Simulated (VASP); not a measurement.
Given:

```yaml
crystal:
  lattice:
    - [1.75998, -3.12130, 0.00000]
    - [1.88629, 3.19423, 0.00000]
    - [0.00000, 0.00000, 5.49657]
  atoms:
    - { symbol: Mn, position: [0.00000, 0.00000, 0.50000], spin: 2.9 }
    - { symbol: Mn, position: [0.00000, 0.00000, 0.00000], spin: 2.9 }
    - { symbol: As, position: [0.33333, 0.66667, 0.25000], spin: -0.1 }
    - { symbol: As, position: [0.66667, 0.33333, 0.75000], spin: -0.1 }
```

These are PBE GGA, VASP's PBE PAW potentials (set 64) (plane waves; VASP) values and carry that method's errors. Settings: 480 eV cut-off, 10×10×6 Γ-centred mesh, first-order Methfessel-Paxton smearing of 0.10 eV, potentials Mn_pv As.

**Question.** Give the force on each atom (eV/Å).

**Answer.** 
```tsv
atom	Fx	Fy	Fz
Mn1	0.000	0.000	0.000
Mn2	0.000	0.000	0.000
As3	-0.244	0.012	0.000
As4	0.244	-0.012	0.000
```

**Question.** Give the stress tensor in GPa (positive for a compressed cell).

**Answer.** 
```
 0.42  -2.41   0.00
-2.41   0.15   0.00
 0.00   0.00   0.31
```
The pressure is its mean diagonal, 0.29 GPa.

The compound is MnAs in the NiAs type structure. This cell was strained or had an atom moved on purpose.
